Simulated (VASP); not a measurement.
Data:

```
CdSe
1.0
    2.17825    -3.68717     0.00000
    2.17825     3.68717     0.00000
    0.00000     0.00000     7.14583
Cd Se
2 2
Cartesian
  2.17825  -1.22906   3.57291
  2.17825   1.22906   0.00000
  2.17825  -1.22906   6.25974
  2.24695   1.22906   2.68683
```

Computed with PBE GGA, VASP's PBE PAW potentials (set 64) (plane waves; VASP). Run with 400 eV cut-off, 5×5×3 Γ-centred mesh, Gaussian smearing of 0.050 eV, potentials Cd Se.

What does the run give for the energy per atom (σ→0), pressure?

```yaml
energy per atom (σ→0): -2.730 eV/atom
pressure: 1.79 GPa
```

The absolute energy has meaning only against runs of the same code, potentials and settings.

The compound is CdSe in the wurtzite structure. The cell was not relaxed at this level, atoms are displaced from their ideal sites.
